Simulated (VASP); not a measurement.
# AlVN (an interface model) in VASP: relaxation of the atoms with PBE

Aim: the relaxation of the atoms of AlVN (an interface model) with PBE.

All numbers are computed with VASP 6.6.1; they aren't measurements. Logs are shortened: lines on timing, memory, paths and dates and some standing lists are left out, and cuts for length are marked.

## Step 1: Starting point

The cell holds a interface, 12 atoms: a = 2.912 Å, b = 2.912 Å, c = 26.833 Å, α = 90.00°, β = 90.00°, γ = 90.00°.

The cell was built by a generator and needn't be a form met in nature.

## Step 2: Relaxation of the atoms, PBE

Contents of INCAR:

```
PREC = Accurate
ENCUT = 520
EDIFF = 1E-7
ISMEAR = 1
SIGMA = 0.1
LREAL = False
LASPH = True
NELM = 120
ALGO = Normal
ISIF = 2
LWAVE = False
LCHARG = False
LDIPOL = True
IDIPOL = 3
DIPOL = 0.5 0.5 0.448
GGA = PE
IBRION = 2
NSW = 90
EDIFFG = -0.02
KPAR = 4
```

Contents of KPOINTS:

```
Automatic mesh
0
Gamma
  11 11 1
```

Contents of POSCAR:

```
AlVN
1.0
    2.9124880100      0.0000000000      0.0000000000
    0.0000000000      2.9124880100      0.0000000000
    0.0000000000      0.0000000000     26.8333183600
V N Al
4 4 4
Selective dynamics
Direct
    0.0000000000      0.0000000000      0.2236026100  F F F
    0.5000000000      0.5000000000      0.3003519700  T T T
    0.0000000000      0.0000000000      0.3771013300  T T T
    0.5000000000      0.5000000000      0.4538506900  T T T
    0.5000000000      0.5000000000      0.2236026100  F F F
    0.0000000000      0.0000000000      0.3003519700  T T T
    0.5000000000      0.5000000000      0.3771013300  T T T
    0.0000000000      0.0000000000      0.4538506900  T T T
    0.5000000000      0.5000000000      0.5544718600  T T T
    0.0000000000      0.0000000000      0.6284482900  T T T
    0.5000000000      0.5000000000      0.7024247100  T T T
    0.0000000000      0.0000000000      0.7763973900  T T T
```

Potentials or basis: VASP PAW PBE potentials, release 64 (V_sv, N, Al).

On the command line:

```sh
$ cat potpaw_PBE.64/V_sv/POTCAR potpaw_PBE.64/N/POTCAR potpaw_PBE.64/Al/POTCAR > POTCAR
$ mpirun -np 4 vasp_std > vasp.out
```

OUTCAR:

```text
PREC = Accurate
   ENCUT = 520
   EDIFF = 1E-7
   ISMEAR = 1
   LREAL = False
   LASPH = True
   NELM = 120
   ISIF = 2
   GGA = PE
   IBRION = 2
   NSW = 90
   EDIFFG = -0.02

 ion  position               nearest neighbor table
   1  0.000  0.000  0.224-   6 2.06   5 2.06   5 2.06   5 2.06   5 2.06   2 2.91   2 2.91   2 2.91
                             2 2.91
   2  0.500  0.500  0.300-   5 2.06   7 2.06   6 2.06   6 2.06   6 2.06   6 2.06   3 2.91   3 2.91
                             1 2.91   3 2.91   1 2.91   1 2.91   3 2.91   1 2.91
   3  0.000  0.000  0.377-   6 2.06   8 2.06   7 2.06   7 2.06   7 2.06   7 2.06   4 2.91   4 2.91
                             2 2.91   4 2.91   2 2.91   2 2.91   4 2.91   2 2.91
   4  0.500  0.500  0.454-   7 2.06   8 2.06   8 2.06   8 2.06   8 2.06   9 2.70   3 2.91   3 2.91
                             3 2.91   3 2.91
   5  0.500  0.500  0.224-   2 2.06   1 2.06   1 2.06   1 2.06   1 2.06
   6  0.000  0.000  0.300-   1 2.06   3 2.06   2 2.06   2 2.06   2 2.06   2 2.06
   7  0.500  0.500  0.377-   2 2.06   4 2.06   3 2.06   3 2.06   3 2.06   3 2.06
   8  0.000  0.000  0.454-   3 2.06   4 2.06   4 2.06   4 2.06   4 2.06
   9  0.500  0.500  0.554-   4 2.70  10 2.86  10 2.86  10 2.86  10 2.86
  10  0.000  0.000  0.628-  11 2.86  11 2.86  11 2.86  11 2.86   9 2.86   9 2.86   9 2.86   9 2.86

  11  0.500  0.500  0.702-  12 2.86  12 2.86  12 2.86  12 2.86  10 2.86  10 2.86  10 2.86  10 2.86

  12  0.000  0.000  0.776-  11 2.86  11 2.86  11 2.86  11 2.86

  LATTYP: Found a simple tetragonal cell.
 ALAT       =     2.9124880100
 C/A-ratio  =     9.2131944468

  Lattice vectors:

 A1 = (   2.9124880100,   0.0000000000,   0.0000000000)
 A2 = (   0.0000000000,   2.9124880100,   0.0000000000)
 A3 = (   0.0000000000,   0.0000000000,  26.8333183600)

Analysis of symmetry for initial positions (statically):
=====================================================================
 Subroutine PRICEL returns:
 Original cell was already a primitive cell.

 Routine SETGRP: Setting up the symmetry group for a
 simple tetragonal supercell.

 Subroutine GETGRP returns: Found  8 space group operations
 (whereof  8 operations were pure point group operations)
 out of a pool of 16 trial point group operations.

The static configuration has the point symmetry C_4v.

Analysis of symmetry for dynamics (positions and initial velocities):
=====================================================================
 Subroutine PRICEL returns:
 Original cell was already a primitive cell.

 Routine SETGRP: Setting up the symmetry group for a
 simple tetragonal supercell.

 Subroutine GETGRP returns: Found  8 space group operations
 (whereof  8 operations were pure point group operations)
 out of a pool of 16 trial point group operations.

The dynamic configuration has the point symmetry C_4v.

Analysis of constrained symmetry for selective dynamics:
=====================================================================
 Subroutine PRICEL returns:
 Original cell was already a primitive cell.

 Routine SETGRP: Setting up the symmetry group for a
 simple tetragonal supercell.

 Subroutine GETGRP returns: Found  8 space group operations
 (whereof  8 operations were pure point group operations)
 out of a pool of 16 trial point group operations.

The constrained configuration has the point symmetry C_4v.

 Subroutine INISYM returns: Found  8 space group operations
 (whereof  8 operations are pure point group operations),
 and found     1 'primitive' translations

----------------------------------------------------------------------------------------

                                     Primitive cell

  volume of cell :     227.6159

  direct lattice vectors                    reciprocal lattice vectors
     2.912488010  0.000000000  0.000000000     0.343349053  0.000000000  0.000000000
     0.000000000  2.912488010  0.000000000     0.000000000  0.343349053  0.000000000
     0.000000000  0.000000000 26.833318360     0.000000000  0.000000000  0.037267102

  length of vectors
     2.912488010  2.912488010 26.833318360     0.343349053  0.343349053  0.037267102

  position of ions in fractional coordinates (direct lattice)
     0.000000000  0.000000000  0.223602610
     0.500000000  0.500000000  0.300351970
     0.000000000  0.000000000  0.377101330
     0.500000000  0.500000000  0.453850690
     0.500000000  0.500000000  0.223602610
     0.000000000  0.000000000  0.300351970
     0.500000000  0.500000000  0.377101330
     0.000000000  0.000000000  0.453850690
     0.500000000  0.500000000  0.554471860
     0.000000000  0.000000000  0.628448290
     0.500000000  0.500000000  0.702424710
     0.000000000  0.000000000  0.776397390

  ion indices of the primitive-cell ions
   primitive index   ion index
                 1           1
                 2           2
                 3           3
                 4           4
                 5           5
                 6           6
                 7           7
                 8           8
                 9           9
                10          10
                11          11
                12          12

----------------------------------------------------------------------------------------

 KPOINTS: Automatic mesh

Automatic generation of k-mesh.
 Grid dimensions read from file:
 generate k-points for:   11   11    1

 Generating k-lattice:

  Cartesian coordinates                     Fractional coordinates (reciprocal lattice)
     0.031213550  0.000000000  0.000000000     0.090909091  0.000000000  0.000000000
     0.000000000  0.031213550  0.000000000     0.000000000  0.090909091  0.000000000
     0.000000000  0.000000000  0.037267102     0.000000000  0.000000000  1.000000000

  Length of vectors
     0.031213550  0.031213550  0.037267102

  Shift w.r.t. Gamma in fractional coordinates (k-lattice)
     0.000000000  0.000000000  0.000000000

 Subroutine IBZKPT returns following result:
 ===========================================

 Found     21 irreducible k-points:

 Following reciprocal coordinates:
            Coordinates               Weight
  0.000000  0.000000  0.000000      1.000000
  0.090909  0.000000  0.000000      4.000000
  0.181818  0.000000  0.000000      4.000000
  0.272727  0.000000  0.000000      4.000000
  0.363636  0.000000  0.000000      4.000000
  0.454545  0.000000  0.000000      4.000000
[... 13 lines left out ...]
  0.454545  0.363636  0.000000      8.000000
  0.454545  0.454545  0.000000      4.000000
   k-points           NKPTS =     21   k-points in BZ     NKDIM =     21   number of bands    NBANDS=     50
   number of dos      NEDOS =    301   number of ions     NIONS =     12
   total plane-waves  NPLWV = 115200
   dimension x,y,z NGX =    24 NGY =   24 NGZ =  200
   dimension x,y,z NGXF=    48 NGYF=   48 NGZF=  400
   ions per type =               4   4   4
   NGX,Y,Z   is equivalent  to a cutoff of  13.70, 13.70, 12.39 a.u.
   NGXF,Y,Z  is equivalent  to a cutoff of  27.40, 27.40, 24.78 a.u.
 SYSTEM =  unknown system
   PREC   = accura    normal or accurate (medium, high low for compatibility)
   ISTART =      0    job   : 0-new  1-cont  2-samecut
   ICHARG =      2    charge: 1-file 2-atom 10-const
   ISPIN  =      1    spin polarized calculation?
   LNONCOLLINEAR =      F non collinear calculations
   LSORBIT =      F    spin-orbit coupling
   LASPH  =      T    aspherical Exc in radial PAW
   ENCUT  =  520.0 eV  38.22 Ry    6.18 a.u.   5.42  5.42 49.89*2*pi/ulx,y,z
   NELM   =    120;   NELMIN=  2; NELMDL= -5     # of ELM steps
   EDIFF  = 0.1E-06   stopping-criterion for ELM
   LREAL  =      F    real-space projection
   EDIFFG = -.2E-01   stopping-criterion for IOM
   NSW    =     90    number of steps for IOM
   IBRION =      2    ionic relax: 0-MD 1-quasi-New 2-CG
   NFREE  =      1    steps in history (QN), initial steepest desc. (CG)
   ISIF   =      2    stress and relaxation
   ISYM   =      2    0-nonsym 1-usesym 2-fastsym
   POTIM  = 0.5000    time-step for ionic-motion
   TEBEG  =    0.0;   TEEND  =   0.0 temperature during run
   PSTRESS=    0.0 pullay stress
   NELECT =      84.0000    total number of electrons
   NUPDOWN=      -1.0000    fix difference up-down
   EMIN   =  10.00;   EMAX   =-10.00  energy-range for DOS
   EFERMI =   0.00;   METHOD = LEGACY
   ISMEAR =     1;   SIGMA  =   0.10  broadening in eV -4-tet -1-fermi 0-gaus
   EFERMI_NEDOS =   21; number of points for ismear=-14 and -15
   IALGO  =     38    algorithm
   IMIX   =      4    mixing-type and parameters
     AMIX     =   0.40;   BMIX     =  1.00
     AMIX_MAG =   1.60;   BMIX_MAG =  1.00
  volume/ion in A,a.u.               =      18.97       128.00
  Fermi-wavevector in a.u.,A,eV,Ry     =   1.174267  2.219044 18.761130  1.378904
  Thomas-Fermi vector in A             =   2.310667
   LORBIT       =      0    0 simple, 1 ext, 2 COOP (PROOUT), +10 PAW based schemes
   GGA     = PE    functional components
   LHFCALC =     F    Hartree Fock is set to
   AEXX    =    0.0000 exact exchange contribution
   IVDW    =     0    specifies the selected vdW correction
   LEPSILON=     F    determine dielectric tensor
   LRPA    =     F    only Hartree local field effects (RPA)
 conjugate gradient relaxation of ions
 non-spin polarized calculation
 Methfessel and Paxton  Order N= 1 SIGMA  =   0.10
  energy-cutoff  :      520.00
  volume of cell :      227.62
 maximum number of plane-waves:      6219
 NGX is ok and might be reduce to    24
   NGX = 11   NGY = 11   NGZ = 99

 dipolmoment           0.000000      0.000000     -0.010920 electrons x Angstroem

--------------------------------------- Ionic step        1  -------------------------------------------

 number of electron      84.0000015 magnetization

 Free energy of the ion-electron system (eV)
  ---------------------------------------------------
  ext. energy  EPLUGINS =         0.00000000
  ---------------------------------------------------
  free energy    TOTEN  =       -90.25963121 eV

  energy without entropy =      -90.26091688  energy(sigma->0) =      -90.26005976

------------------------ aborting loop because EDIFF is reached ----------------------------------------

  FORCE on cell =-STRESS in cart. coord.  units (eV):
  Direction    XX          YY          ZZ          XY          YZ          ZX
  --------------------------------------------------------------------------------------
  -------------------------------------------------------------------------------------
  Total       -7.5929168     -7.5929168     -1.3414538      0.0000000      0.0000000      0.0000000
  in kB      -53.4461648    -53.4461648     -9.4424268      0.0000000      0.0000000      0.0000000
  external PRESSURE =     -38.7782521 kB  Pullay stress =       0.0000000 kB
[... 119 lines left out ...]
  FREE ENERGIE OF THE ION-ELECTRON SYSTEM (eV)
  ---------------------------------------------------
  free  energy   TOTEN  =       -90.4138263138 eV

  energy  without entropy=      -90.4115281758  energy(sigma->0) =      -90.41306027

[... ionic steps 4 to 8 ...]

--------------------------------------- Ionic step        9  -------------------------------------------

 number of electron      84.0000016 magnetization

------------------------ aborting loop because EDIFF is reached ----------------------------------------
[... 87 lines left out ...]
--------------------------------------- Ionic step       11  -------------------------------------------

 number of electron      84.0000016 magnetization

 dipolmoment           0.000000      0.000000      0.046241 electrons x Angstroem

 Free energy of the ion-electron system (eV)
  ---------------------------------------------------
  ext. energy  EPLUGINS =         0.00000000
  ---------------------------------------------------
  free energy    TOTEN  =       -90.42798135 eV

  energy without entropy =      -90.42406255  energy(sigma->0) =      -90.42667509

 E-fermi :   4.5444     XC(G=0):  -8.0634

 val. band max:        4.5436736677   @ k =   0.1818   0.0000   0.0000
 cond. band min:       4.5445008354   @ k =   0.0909   0.0909   0.0000
 fundamental gap:      0.0008271677
 Fermi energy:         4.5443504762

 k-point     1 :       0.0000    0.0000    0.0000
  band No.  band energies     occupation
      1     -60.7878      2.00000
      2     -60.7398      2.00000
      3     -60.7196      2.00000
      4     -60.6341      2.00000
      5     -34.7598      2.00000
      6     -34.6169      2.00000
[... 1102 lines left out ...]
     49       5.5400     -0.00000
     50       5.6479     -0.00000

------------------------ aborting loop because EDIFF is reached ----------------------------------------

 vacuum level on the upper side and lower side of the slab       (xc-potential included)        -0.311        -1.007

  FORCE on cell =-STRESS in cart. coord.  units (eV):
  Direction    XX          YY          ZZ          XY          YZ          ZX
  --------------------------------------------------------------------------------------
  -------------------------------------------------------------------------------------
  Total       -7.6770121     -7.6770121      0.0681331      0.0000000      0.0000000      0.0000000
  in kB      -54.0381080    -54.0381080      0.4795858      0.0000000      0.0000000      0.0000000
  external PRESSURE =     -35.8655434 kB  Pullay stress =       0.0000000 kB
[... 27 lines left out ...]
  FREE ENERGIE OF THE ION-ELECTRON SYSTEM (eV)
  ---------------------------------------------------
  free  energy   TOTEN  =       -90.4279813536 eV

  energy  without entropy=      -90.4240625535  energy(sigma->0) =      -90.42667509

 reached required accuracy - stopping structural energy minimisation

 vacuum level on the upper side and lower side of the slab         7.999         7.285
```

It took 9.5 min on 4 MPI ranks of Intel Xeon 6975P-C (Granite Rapids), shared host; peak memory 0.47 GiB.

What came out:

```yaml
Free_energy: -90.4280 eV
Energy_gained_by_relaxing: 14.0 meV/atom
Ionic_steps: 11
Band_gap_on_the_k_mesh: none (metal or under the smearing width)
```

Step by step:
| step | energy change (eV) | largest force (eV/Å) | pressure (GPa) |
| --- | --- | --- | --- |
| 1 | 0.0000 | 2.5519 | -3.88 |
| 2 | -0.1312 | 2.2123 | -3.71 |
| 3 | -0.1542 | 1.9411 | -3.43 |
| 4 | -0.1648 | 1.8813 | -3.51 |
| 5 | -0.1659 | 1.8516 | -3.54 |
| 6 | -0.1674 | 1.8600 | -3.54 |
| 7 | -0.1680 | 1.8944 | -3.55 |
| 8 | -0.1681 | 1.8857 | -3.56 |
| 9 | -0.1682 | 1.8831 | -3.56 |
| 10 | -0.1683 | 1.8909 | -3.58 |
| 11 | -0.1684 | 1.8889 | -3.59 |

Final structure:
```
V N Al
1.0
     2.91249    0.00000    0.00000
     0.00000    2.91249    0.00000
     0.00000    0.00000   26.83332
V N Al
4 4 4
Direct
  0.00000 0.00000 0.22360
  0.50000 0.50000 0.29803
  0.00000 0.00000 0.38049
  0.50000 0.50000 0.45097
  0.50000 0.50000 0.22360
  0.00000 0.00000 0.29680
  0.50000 0.50000 0.37573
  0.00000 0.00000 0.45535
  0.50000 0.50000 0.55511
  0.00000 0.00000 0.62767
  0.50000 0.50000 0.70218
  0.00000 0.00000 0.77747
```

Caveat: the run has no spin polarisation.
